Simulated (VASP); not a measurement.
# BaCa3 (Pm-3m) in VASP: further runs

Runs on BaCa3. Level: PBE. Tasks: single point, relaxation of cell and atoms.

All numbers are computed with VASP 6.6.1; they aren't measurements. Logs are shortened: lines on timing, memory, paths and dates and some standing lists are left out, and cuts for length are marked.

## Step 1: The cell of the first run

The structure is cubic, space group Pm-3m (No. 221). The conventional cell has a = 5.738 Å, b = 5.738 Å, c = 5.738 Å, α = 90.00°, β = 90.00°, γ = 90.00°. Within 5.3 Å of Ba (site symmetry m-3m) lie 12 Ca at 4.06 Å. Ca (site symmetry 4/mmm) has 4 Ba at 4.06 Å and 8 Ca at 4.06 Å within 5.3 Å.

## Step 2: Single point, PBE

INCAR reads:

```
SYSTEM = BaCa3
PREC = Accurate
ENCUT = 520
EDIFF = 1E-6
ISMEAR = 0
SIGMA = 0.1
LREAL = .FALSE.
LASPH = .TRUE.
NELM = 100
ALGO = Normal
ISIF = 2
LWAVE = .FALSE.
LCHARG = .FALSE.
GGA = PE
NBANDS = 28
```

KPOINTS reads:

```
regular mesh
0
G
  8 8 8
  0 0 0
```

POSCAR reads:

```
BaCa3
1.0
    5.7375634405      0.0000000000      0.0000000000
    0.0000000000      5.7375634405      0.0000000000
    0.0000000000      0.0000000000      5.7375634405
Ba Ca
1 3
Direct
    0.5000000000      0.5000000000      0.5000000000
    0.5000000000      0.0000000000      0.0000000000
    0.0000000000      0.5000000000      0.0000000000
    0.0000000000      0.0000000000      0.5000000000
```

Potentials or basis: VASP PAW PBE potentials, release 64 (Ba_sv, Ca_sv).

Run with:

```
$ cat potpaw_PBE.64/Ba_sv/POTCAR potpaw_PBE.64/Ca_sv/POTCAR > POTCAR
$ mpirun -np 1 vasp_std > vasp.out
```

OUTCAR:

```text
SYSTEM = BaCa3
   PREC = Accurate
   ENCUT = 520
   EDIFF = 1E-6
   ISMEAR = 0
   LREAL = .FALSE.
   LASPH = .TRUE.
   NELM = 100
   ISIF = 2
   GGA = PE

 ion  position               nearest neighbor table
   1  0.500  0.500  0.500-
   2  0.500  0.000  0.000-
   3  0.000  0.500  0.000-
   4  0.000  0.000  0.500-

  LATTYP: Found a simple cubic cell.
 ALAT       =     5.7375634405

  Lattice vectors:

 A1 = (   5.7375634405,   0.0000000000,   0.0000000000)
 A2 = (   0.0000000000,   5.7375634405,   0.0000000000)
 A3 = (   0.0000000000,   0.0000000000,   5.7375634405)

Analysis of symmetry for initial positions (statically):
=====================================================================
 Subroutine PRICEL returns:
 Original cell was already a primitive cell.

 Routine SETGRP: Setting up the symmetry group for a
 simple cubic supercell.

 Subroutine GETGRP returns: Found 48 space group operations
 (whereof 48 operations were pure point group operations)
 out of a pool of 48 trial point group operations.

The static configuration has the point symmetry O_h .

Analysis of symmetry for dynamics (positions and initial velocities):
=====================================================================
 Subroutine PRICEL returns:
 Original cell was already a primitive cell.

 Routine SETGRP: Setting up the symmetry group for a
 simple cubic supercell.

 Subroutine GETGRP returns: Found 48 space group operations
 (whereof 48 operations were pure point group operations)
 out of a pool of 48 trial point group operations.

The dynamic configuration has the point symmetry O_h .

 Subroutine INISYM returns: Found 48 space group operations
 (whereof 48 operations are pure point group operations),
 and found     1 'primitive' translations

----------------------------------------------------------------------------------------

                                     Primitive cell

  volume of cell :     188.8785

[... 84 lines left out ...]
   ISTART =      0    job   : 0-new  1-cont  2-samecut
   ICHARG =      2    charge: 1-file 2-atom 10-const
   ISPIN  =      1    spin polarized calculation?
   LNONCOLLINEAR =      F non collinear calculations
   LSORBIT =      F    spin-orbit coupling
   LASPH  =      T    aspherical Exc in radial PAW
   ENCUT  =  520.0 eV  38.22 Ry    6.18 a.u.  10.67 10.67 10.67*2*pi/ulx,y,z
   NELM   =    100;   NELMIN=  2; NELMDL= -5     # of ELM steps
   EDIFF  = 0.1E-05   stopping-criterion for ELM
   LREAL  =      F    real-space projection
   EDIFFG = 0.1E-04   stopping-criterion for IOM
   NSW    =      0    number of steps for IOM
   IBRION =     -1    ionic relax: 0-MD 1-quasi-New 2-CG
   NFREE  =      0    steps in history (QN), initial steepest desc. (CG)
   ISIF   =      2    stress and relaxation
   ISYM   =      2    0-nonsym 1-usesym 2-fastsym
   POTIM  = 0.5000    time-step for ionic-motion
   TEBEG  =    0.0;   TEEND  =   0.0 temperature during run
   PSTRESS=    0.0 pullay stress
   NELECT =      40.0000    total number of electrons
   NUPDOWN=      -1.0000    fix difference up-down
   EMIN   =  10.00;   EMAX   =-10.00  energy-range for DOS
   EFERMI =   0.00;   METHOD = LEGACY
   ISMEAR =     0;   SIGMA  =   0.10  broadening in eV -4-tet -1-fermi 0-gaus
   EFERMI_NEDOS =   21; number of points for ismear=-14 and -15
   IALGO  =     38    algorithm
   IMIX   =      4    mixing-type and parameters
     AMIX     =   0.40;   BMIX     =  1.00
     AMIX_MAG =   1.60;   BMIX_MAG =  1.00
  volume/ion in A,a.u.               =      47.22       318.65
  Fermi-wavevector in a.u.,A,eV,Ry     =   0.975815  1.844022 12.955661  0.952214
  Thomas-Fermi vector in A             =   2.106384
   LORBIT       =      0    0 simple, 1 ext, 2 COOP (PROOUT), +10 PAW based schemes
   GGA     = PE    functional components
   LHFCALC =     F    Hartree Fock is set to
   AEXX    =    0.0000 exact exchange contribution
   IVDW    =     0    specifies the selected vdW correction
   LEPSILON=     F    determine dielectric tensor
   LRPA    =     F    only Hartree local field effects (RPA)
 non-spin polarized calculation
 Gauss-broadening in eV      SIGMA  =   0.10
  energy-cutoff  :      520.00
  volume of cell :      188.88
 maximum number of plane-waves:      5112
 NGX is ok and might be reduce to    48
   NGX = 21   NGY = 21   NGZ = 21

 number of electron      39.9999996 magnetization

 Free energy of the ion-electron system (eV)
  ---------------------------------------------------
  ext. energy  EPLUGINS =         0.00000000
  ---------------------------------------------------
  free energy    TOTEN  =        -7.58037014 eV

  energy without entropy =       -7.55183545  energy(sigma->0) =       -7.56610279

 E-fermi :   1.9069     XC(G=0):  -7.6475

 val. band max:        1.8492916030   @ k =   0.3750   0.2500   0.1250
 cond. band min:       1.9113045672   @ k =   0.5000   0.1250   0.0000
 fundamental gap:      0.0620129641
 Fermi energy:         1.9069243952

 k-point     1 :       0.0000    0.0000    0.0000
  band No.  band energies     occupation
      1     -40.3461      2.00000
      2     -40.3382      2.00000
      3     -40.3382      2.00000
      4     -26.5841      2.00000
      5     -21.3548      2.00000
      6     -21.3548      2.00000
[... 733 lines left out ...]
     27       3.5463      0.00000
     28       3.6333      0.00000

 [... further k-points ...]

------------------------ aborting loop because EDIFF is reached ----------------------------------------

  FORCE on cell =-STRESS in cart. coord.  units (eV):
  Direction    XX          YY          ZZ          XY          YZ          ZX
  --------------------------------------------------------------------------------------
  -------------------------------------------------------------------------------------
  Total        0.0751574      0.0751574      0.0751574      0.0000000     -0.0000000     -0.0000000
  in kB        0.6375291      0.6375291      0.6375291      0.0000000     -0.0000000     -0.0000000
  external PRESSURE =       0.6375291 kB  Pullay stress =       0.0000000 kB

 VOLUME and BASIS-vectors are now :
 -----------------------------------------------------------------------------
  energy-cutoff  :      520.00
  volume of cell :      188.88
      direct lattice vectors                 reciprocal lattice vectors
     5.737563440  0.000000000  0.000000000     0.174290012  0.000000000  0.000000000
     0.000000000  5.737563440  0.000000000     0.000000000  0.174290012  0.000000000
     0.000000000  0.000000000  5.737563440     0.000000000  0.000000000  0.174290012

 POSITION                                       TOTAL-FORCE (eV/Angst)
 -----------------------------------------------------------------------------------
      2.86878      2.86878      2.86878         0.000000      0.000000      0.000000
      2.86878      0.00000      0.00000         0.000000      0.000000      0.000000
      0.00000      2.86878      0.00000         0.000000      0.000000      0.000000
      0.00000      0.00000      2.86878         0.000000      0.000000      0.000000
 -----------------------------------------------------------------------------------
    total drift:                                0.000000      0.000000      0.000000

  FREE ENERGIE OF THE ION-ELECTRON SYSTEM (eV)
  ---------------------------------------------------
  free  energy   TOTEN  =        -7.5803701402 eV

  energy  without entropy=       -7.5518354462  energy(sigma->0) =       -7.56610279
```

OSZICAR:

```text
N       E                     dE             d eps       ncg     rms          rms(c)
DAV:   1     0.374262203529E+03    0.37426E+03   -0.18920E+04  2016   0.126E+03
DAV:   2     0.222707609288E+02   -0.35199E+03   -0.34666E+03  2232   0.362E+02
DAV:   3    -0.526999045773E+01   -0.27541E+02   -0.27050E+02  3248   0.764E+01
DAV:   4    -0.755707048513E+01   -0.22871E+01   -0.22743E+01  3044   0.189E+01
DAV:   5    -0.764873133611E+01   -0.91661E-01   -0.91545E-01  2828   0.333E+00    0.449E+00
DAV:   6    -0.759317846155E+01    0.55553E-01   -0.15455E-01  2628   0.166E+00    0.252E+00
DAV:   7    -0.758087259818E+01    0.12306E-01   -0.82003E-02  2556   0.172E+00    0.356E-01
DAV:   8    -0.758027436103E+01    0.59824E-03   -0.74890E-03  2588   0.464E-01    0.105E-01
DAV:   9    -0.758033763322E+01   -0.63272E-04   -0.50292E-04  3132   0.112E-01    0.358E-02
DAV:  10    -0.758037064572E+01   -0.33013E-04   -0.74191E-05  2552   0.532E-02    0.959E-03
DAV:  11    -0.758036928919E+01    0.13565E-05   -0.63641E-06  2264   0.151E-02    0.372E-03
DAV:  12    -0.758037014015E+01   -0.85097E-06   -0.39821E-07  1360   0.429E-03
   1 F= -.75803701E+01 E0= -.75661028E+01  d E =-.285347E-01
```

stdout:

```text
POSCAR found type information on POSCAR BaCa
 POSCAR found :  2 types and       4 ions
 scaLAPACK will be used
 LDA part: xc-table for (Slater+PW92), standard interpolation
 POSCAR, INCAR and KPOINTS ok, starting setup
 FFT: planning ... GRIDC
 FFT: planning ... GRID_SOFT
 FFT: planning ... GRID
 WAVECAR not read
 entering main loop
```

Wall time 84 s (1 thread of Intel Xeon 6975P-C (Granite Rapids), shared host); peak memory 0.42 GiB.

Results:

* Free energy: -7.5804 eV
* Pressure: 0.1 GPa
* Band gap on the k mesh: zero (bands 20 and 21 overlap by 0.51 eV)

Caveat: spin-orbit coupling is left out, which moves the levels of the heavy elements.

## Step 3: Relaxation of cell and atoms, PBE

This run uses another cell than the first one, of 47.10 Å³/atom.

INCAR reads:

```
SYSTEM = BaCa3
PREC = Accurate
ENCUT = 600
EDIFF = 1E-6
ISMEAR = 0
SIGMA = 0.1
LREAL = .FALSE.
LASPH = .TRUE.
NELM = 100
ALGO = Normal
ISIF = 3
LWAVE = .FALSE.
LCHARG = .FALSE.
GGA = PE
IBRION = 2
NSW = 100
EDIFFG = -0.01
```

KPOINTS is that of step 2.

POSCAR reads:

```
BaCa3
1.0
    5.7328677600      0.0000000000      0.0000000000
    0.0000000000      5.7328677600      0.0000000000
    0.0000000000      0.0000000000      5.7328677600
Ba Ca
1 3
Direct
    0.5000000000      0.5000000000      0.5000000000
    0.5000000000      0.0000000000      0.0000000000
    0.0000000000      0.5000000000      0.0000000000
    0.0000000000      0.0000000000      0.5000000000
```

Potentials or basis: VASP PAW PBE potentials, release 64 (Ba_sv, Ca_sv).

Run with:

```
$ cat potpaw_PBE.64/Ba_sv/POTCAR potpaw_PBE.64/Ca_sv/POTCAR > POTCAR
$ mpirun -np 1 vasp_std > vasp.out
```

It took 2.8 min on 1 thread of Intel Xeon 6975P-C (Granite Rapids), shared host; peak memory 0.47 GiB.

Results (log left out):

```yaml
Free_energy: -7.5806 eV
Relaxed_volume: 47.45 Å³/atom
Relaxed_cell: a = 5.747 Å, b = 5.747 Å, c = 5.747 Å, α = 90.00°, β = 90.00°, γ = 90.00°
Space_group_after_relaxing_to_0.1_Å: Pm-3m (No. 221)
Energy_gained_by_relaxing: 0.1 meV/atom
Ionic_steps: 3
Pressure_after_relaxing: 0.0 GPa
Band_gap_on_the_k_mesh: zero (bands 20 and 21 overlap by 0.51 eV)
```

Step by step:
```
step  energy change (eV)  largest force (eV/Å)  pressure (GPa)  volume (Å³)
   1              0.0000                0.0000            0.11       188.42
   2             -0.0004                0.0000            0.04       189.30
   3             -0.0005                0.0000            0.00       189.79
```

Final structure:
```
Ba Ca
1.0
     5.74678    0.00000    0.00000
     0.00000    5.74678    0.00000
     0.00000    0.00000    5.74678
Ba Ca
1 3
Direct
  0.50000 0.50000 0.50000
  0.50000 0.00000 0.00000
  0.00000 0.50000 0.00000
  0.00000 0.00000 0.50000
```

Levels at points of the mesh, in eV from the Fermi level:
```tsv
k point	band 17	band 18	band 19	band 20	band 21	band 22	band 23	band 24
(0.00, 0.00, 0.00)	-3.70	-0.83	-0.83	-0.15	0.32	0.32	0.32	1.16
(0.50, 0.00, 0.00)	-2.42	-2.35	-0.23	0.30	0.30	0.40	0.96	0.99
(0.50, 0.50, 0.00)	-1.76	-1.18	-1.18	-1.05	0.57	0.57	0.79	1.18
(0.50, 0.50, 0.50)	-1.30	-1.30	-1.30	-0.34	-0.22	0.36	0.36	0.36
```

Caveat: spin-orbit coupling is left out, which moves the levels of the heavy elements.
